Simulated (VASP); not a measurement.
Input:

```
Be
1.0
    2.26684     0.00000     0.00000
   -1.13342     1.96314     0.00000
    0.00000     0.00000    25.57975
Be
6
Direct
  0.66667   0.33333   0.39376
  0.33333   0.66667   0.32069
  0.66667   0.33333   0.53547
  0.33333   0.66667   0.46453
  0.66667   0.33333   0.67931
  0.33333   0.66667   0.60624
```

These are PBE GGA, VASP's PBE PAW potentials (set 64) (plane waves; VASP) values and carry that method's errors. Run with PREC = Normal, 400 eV cut-off, 14×14×1 Γ-centred mesh, first-order Methfessel-Paxton smearing of 0.10 eV, potentials Be.

Estimate the energy per atom (σ→0), band gap (on the k-mesh) with the smallest direct gap where there is one.

The band gap (on the k-mesh) is none (metal, semimetal or under 0.01 eV) and the energy per atom (σ→0) comes out as -3.605 eV/atom.

Total energies compare only between runs with the same potentials, cut-off and functional.

The cell is a thin slab with vacuum, built from Be (hcp): (001) face.
